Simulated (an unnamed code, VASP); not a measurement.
# Na (Na wire along [100], 4 atoms a period) in two plane-wave programs, part 2 of 2

One calculation is typed for both programs; each brings its own data sets. How far apart do they land? Of the first pair: The structure shown is the start of the unnamed-code relaxation below; VASP solves that cell, so the two are compared at the walk's first step.

VASP 6.6.1 and the unnamed code.

So far: Starting point; the unnamed code: relaxation, PBE; VASP: single point, PBE, start cell, pair 1.

**3. VASP: single point, PBE, start cell, pair 1 (continued)**

Level of this step: PBE; plane waves and PAW (Na_pv) (VASP).

Numbers of over 12 decimals in the logs are rounded to 6 here.

From OUTCAR (step 3):

```text
ion  position               nearest neighbor table
   1  0.309  0.500  0.000-
   2  0.691  0.500  0.000-
   3  0.500  0.309  0.500-
   4  0.500  0.691  0.500-

  LATTYP: Found a simple tetragonal cell.
 ALAT       =    11.0000000000
 C/A-ratio  =     0.3818181818

 Subroutine GETGRP returns: Found 16 space group operations
 (whereof  8 operations were pure point group operations)

The static configuration has the point symmetry D_2h.
 The point group associated with its full space group is D_4h.

 Found     11 irreducible k-points:

   k-points           NKPTS =     11   k-points in BZ     NKDIM =     11   number of bands    NBANDS=     20

   dimension x,y,z NGX =    72 NGY =   72 NGZ =   28
   dimension x,y,z NGXF=   144 NGYF=  144 NGZF=   56

   ENCUT  =  400.0 eV  29.40 Ry    5.42 a.u.  17.94 17.94  6.85*2*pi/ulx,y,z

   NELECT =      28.0000    total number of electrons

 k-points in reciprocal lattice and weights: Automatic mesh
   0.00000000  0.00000000  0.00000000       0.050
   0.00000000  0.00000000  0.05000000       0.100
   0.00000000  0.00000000  0.10000000       0.100
   0.00000000  0.00000000  0.15000000       0.100
   0.00000000  0.00000000  0.20000000       0.100
   0.00000000  0.00000000  0.25000000       0.100
   0.00000000  0.00000000  0.30000000       0.100
   0.00000000  0.00000000  0.35000000       0.100
   0.00000000  0.00000000  0.40000000       0.100
   0.00000000  0.00000000  0.45000000       0.100
   0.00000000  0.00000000  0.50000000       0.050

 average (electrostatic) potential at core
       1 -52.7461       2 -52.7461       3 -52.7461       4 -52.7461

 E-fermi :  -1.6784

 k-point     1 :       0.0000    0.0000    0.0000
  band No.  band energies     occupation
    ...
     11     -26.9328      2.00000
     12     -26.9268      2.00000
     13      -3.8424      2.00000
     14      -2.2050      1.99995
     15      -2.2050      1.99995
     16      -1.0435      0.00001
     17      -0.8965      0.00000
     18      -0.4054      0.00000
     19       0.8754      0.00000
     20       0.8754      0.00000

 k-point     2 :       0.0000    0.0000    0.0500
  band No.  band energies     occupation
    ...
     11     -26.9327      2.00000
     12     -26.9268      2.00000
     13      -3.8206      2.00000
     14      -2.1835      1.99992
     15      -2.1835      1.99992
     16      -1.0223      0.00000
     17      -0.8759      0.00000
     18      -0.3850      0.00000
     19       0.8965      0.00000
     20       0.8965      0.00000

 k-point     3 :       0.0000    0.0000    0.1000
  band No.  band energies     occupation
    ...
     11     -26.9327      2.00000
     12     -26.9272      2.00000
     13      -3.7552      2.00000
     14      -2.1190      1.99970
     15      -2.1190      1.99970
     16      -0.9587      0.00000
     17      -0.8141      0.00000
     18      -0.3239      0.00000
     19       0.9597      0.00000
     20       0.9597      0.00000

  Total       -0.0374144     -0.0374144     -1.8228125      0.0000000      0.0000000      0.0000000
  in kB       -0.1179545     -0.1179545     -5.7466919      0.0000000      0.0000000      0.0000000
  external PRESSURE =      -1.9942003 kB  Pullay stress =       0.0000000 kB

  energy-cutoff  :      400.00
  volume of cell :      508.20
      direct lattice vectors                 reciprocal lattice vectors
    11.000000000  0.000000000  0.000000000     0.090909091  0.000000000  0.000000000
     0.000000000 11.000000000  0.000000000     0.000000000  0.090909091  0.000000000
     0.000000000  0.000000000  4.200000000     0.000000000  0.000000000  0.238095238

 POSITION                                       TOTAL-FORCE (eV/Angst)
 -----------------------------------------------------------------------------------
      3.40000      5.50000      0.00000         0.071708      0.000000      0.000000
      7.60000      5.50000      0.00000        -0.071708     -0.000000     -0.000000
      5.50000      3.40000      2.10000        -0.000000      0.071708      0.000000
      5.50000      7.60000      2.10000         0.000000     -0.071708     -0.000000
 -----------------------------------------------------------------------------------
    total drift:                                0.000000      0.000000     -0.000000

  FREE ENERGIE OF THE ION-ELECTRON SYSTEM (eV)
  ---------------------------------------------------
  free  energy   TOTEN  =        -3.8369781637 eV

  energy  without entropy=       -3.8130281636  energy(sigma->0) =       -3.82500316

 total charge
# of ion       s       p       d       tot
------------------------------------------
    1        0.102   5.953   0.000   6.055
    2        0.102   5.953   0.000   6.055
    3        0.102   5.953   0.000   6.055
    4        0.102   5.953   0.000   6.055
--------------------------------------------------
tot          0.408  23.812   0.000  24.220

[... 3 further parts left out ...]
```

**4. Comparison**

Known differences besides the potentials themselves: the data sets hold 36 valence electrons in the unnamed code (on its default PAW (the set named soft_2) files) and 28 in VASP; the cutoff is 420 eV in the unnamed code and 400 eV in VASP. Total energies have different zeros and are not compared.

Forces (eV/Å; atoms numbered as in POSCAR):

```tsv
atom	unnamed code x, y, z	VASP x, y, z
Na1	0.071, 0.000, 0.000	0.072, 0.000, 0.000
Na2	-0.071, 0.000, 0.000	-0.072, 0.000, 0.000
Na3	0.000, 0.071, 0.000	0.000, 0.072, 0.000
Na4	0.000, -0.071, 0.000	0.000, -0.072, 0.000
```

The forces differ by 0.1 meV/Å r.m.s., which is 0.4 % of the r.m.s. force of 0.041 eV/Å (both taken over all components).

**5. The unnamed code: relaxation, PBE**

This run makes the geometry at which the two programs are then compared. The cell compared in this pair holds 444.56 Å³, against 508.20 Å³ for the pair before.

The structure compared here is the end of the unnamed-code relaxation.

This is the run of step 2 again, met here at its other cell.

**6. VASP: single point, PBE, cell relaxed in part, pair 2**

The same cell, functional, mesh and smearing now go to VASP, with its own data sets.

File INCAR:

```
SYSTEM = Na
PREC = Accurate
ENCUT = 500
EDIFF = 1E-06
NELM = 120
ISMEAR = -1
SIGMA = 0.05
LREAL = .FALSE.
ALGO = Normal
GGA = PE
NBANDS = 20
LORBIT = 11
LWAVE = .FALSE.
LCHARG = .FALSE.
ISIF = 2
LASPH = .TRUE.
GGA_COMPAT = .FALSE.
```

File POSCAR:

```
Na
1.0
   11.0000000000      0.0000000000      0.0000000000
    0.0000000000     11.0000000000      0.0000000000
    0.0000000000      0.0000000000      3.6740778022
Na
4
Direct
    0.3068825327      0.5000000000      0.0000000000
    0.6931174673      0.5000000000      0.0000000000
    0.5000000000      0.3068825327      0.5000000000
    0.5000000000      0.6931174673      0.5000000000
```

File KPOINTS:

```
Automatic mesh
0
Gamma
1 1 20
0 0 0
```

The projector-augmented-wave data sets are Na_pv (PBE family, release 64).

The run is started by

```
mpirun -np 1 vasp_std
```

Log:

```text
[... set-up lines as in an earlier step ...]
 entering main loop
       N       E                     dE             d eps       ncg     rms          rms(c)
DAV:   1     0.131837747704E+03    0.13184E+03   -0.13650E+04   648   0.996E+02
DAV:   2     0.199184060728E+01   -0.12985E+03   -0.12887E+03   448   0.281E+02
DAV:   3    -0.415906405664E+01   -0.61509E+01   -0.59016E+01   516   0.768E+01
DAV:   4    -0.432693456051E+01   -0.16787E+00   -0.16691E+00   504   0.105E+01
[...]
DAV:  14    -0.396862503977E+01   -0.25403E-04   -0.41708E-05   488   0.277E-02    0.303E-03
DAV:  15    -0.396862810581E+01   -0.30660E-05   -0.30300E-06   360   0.121E-02    0.170E-03
DAV:  16    -0.396862812599E+01   -0.20178E-07   -0.10017E-06   368   0.501E-03
   1 F= -.39686281E+01 E0= -.39615117E+01  d E =-.142328E-01
```

Parts of OUTCAR (step 6):

```text
  Total        0.4541033      0.4541033     -0.0163772     -0.0000000      0.0000000      0.0000000
  in kB        1.6365585      1.6365585     -0.0590225     -0.0000000      0.0000000      0.0000000
  external PRESSURE =       1.0713648 kB  Pullay stress =       0.0000000 kB

 POSITION                                       TOTAL-FORCE (eV/Angst)
 -----------------------------------------------------------------------------------
      3.37571      5.50000      0.00000        -0.001219     -0.000000      0.000000
      7.62429      5.50000      0.00000         0.001219      0.000000     -0.000000
      5.50000      3.37571      1.83704         0.000000     -0.001219     -0.000000
      5.50000      7.62429      1.83704        -0.000000      0.001219      0.000000
 -----------------------------------------------------------------------------------
    total drift:                                0.000000     -0.000000      0.000000

  FREE ENERGIE OF THE ION-ELECTRON SYSTEM (eV)
  ---------------------------------------------------
  free  energy   TOTEN  =        -3.9686281260 eV

  energy  without entropy=       -3.9543953317  energy(sigma->0) =       -3.96151173

[... 1 part as in an earlier step ...]

[... 2 further parts left out ...]
[key lines of the parts left out:]
E-fermi :  -1.5468
```

**7. Side by side**

What differs besides the data sets and the points named for the pairs above, as far as they apply: the data sets hold 36 valence electrons in the unnamed code (on its default PAW (the set named soft_2) files) and 28 in VASP; the cutoff is 420 eV in the unnamed code and 500 eV in VASP; the unnamed code's pressure holds a Pulay correction, VASP's none. Total energies have different zeros and are not compared.

The two programs side by side:

```tsv
quantity	unnamed code	VASP	difference
pressure (GPa)	0.11	0.11	+0.01
```

**8. Summary of results**

- r.m.s. force difference (single point, PBE, start cell, pair 1): 0.15 meV/Å
- difference in pressure (single point, PBE, cell relaxed in part, pair 2): 0.0072 GPa

What this shows: The r.m.s. force difference is 0.15 meV/Å (single point, PBE, start cell, pair 1), within the 12 meV/Å picked in this series as the mark of a large difference. The data sets hold unlike numbers of valence electrons (36 in the unnamed code and 28 in VASP), so part of the differences may come from the potentials. Such differences can come from data sets, numerical settings and the points named under the comparisons, not from the functional's error against experiment.

[Lines on the potential files, build, host, timing and source positions are cut from VASP's logs without a mark.]

[Logs are printed without paths, hosts, clocks, repeated set-up lines and the standing remarks that a program may print on its own settings, such as how far it seeks lower states.]

[Hosts, paths, dates, database ids (printed as entryN), source tags and the programs' standing remarks are cut or masked in the printed files.]

[VASP runs that did not converge can be left out without a line of their own.]
